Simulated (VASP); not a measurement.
These are PBE GGA, VASP's PBE PAW potentials (set 64) (plane waves; VASP 6.6.1) values and carry that method's errors.

VASP input:

INCAR:
```
# general
SYSTEM  = CdSe
PREC    = Accurate
ENCUT   = 480
LREAL   = .FALSE.
LASPH   = .TRUE.

# electronic loop
EDIFF   = 1E-7
NELM    = 100
ALGO    = Normal
LMAXMIX = 4

# smearing
ISMEAR  = 0
SIGMA   = 0.05

# functional
GGA     = PE

# ions
IBRION  = 2
NSW     = 40
ISIF    = 3
EDIFFG  = -0.01
PSTRESS = 50

# output
LWAVE   = .FALSE.
LCHARG  = .FALSE.
```

File KPOINTS:
```
Automatic mesh
0
Gamma
8 8 8
0 0 0
```

File POSCAR:
```
CdSe
1
    0.0000000000     3.0956650791     3.0956650791
    3.0956650791     0.0000000000     3.0956650791
    3.0956650791     3.0956650791     0.0000000000
Cd Se
1 1
Direct
  1.0000000000   0.0000000000   1.0000000000
  0.2500000000   0.2500000000   0.2500000000
```

POTCAR, in this order: Cd Se (PBE.64 set). Program: vasp_std.

Energy and stress use the plane-wave basis of the starting cell.

Problem. Predict the energy per atom (σ→0), volume per atom, band gap (on the k-mesh).

Solution. 
```
Quantity                          Result
------------------------  --------------
energy per atom (σ→0)     -2.713 eV/atom
band gap (on the k-mesh)         0.67 eV
volume per atom            27.32 Å³/atom
```

OSZICAR:
```
...
DAV:   4    -0.542632581075E+01    0.46980E-02   -0.71020E-03   774   0.715E-01    0.293E-01
DAV:   5    -0.542604261053E+01    0.28320E-03   -0.11901E-03   869   0.523E-01    0.560E-02
DAV:   6    -0.542604565929E+01   -0.30488E-05   -0.17803E-04   779   0.164E-01    0.288E-02
DAV:   7    -0.542605266876E+01   -0.70095E-05   -0.79617E-06   849   0.218E-02    0.409E-03
DAV:   8    -0.542605299456E+01   -0.32581E-06   -0.10233E-06   839   0.157E-02    0.192E-03
DAV:   9    -0.542605314784E+01   -0.15328E-06   -0.16127E-07   791   0.344E-03    0.971E-04
DAV:  10    -0.542605314052E+01    0.73276E-08   -0.17544E-08   497   0.162E-03
   3 F= -.37209500E+01 E0= -.37209500E+01  d E =-.736925E-01
```

The compound is CdSe in the zinc blende structure, whereas wurtzite is the usual form. This run relaxes it under an external pressure of 5 GPa. Symmetry was kept, so distortions that lower it aren't found.
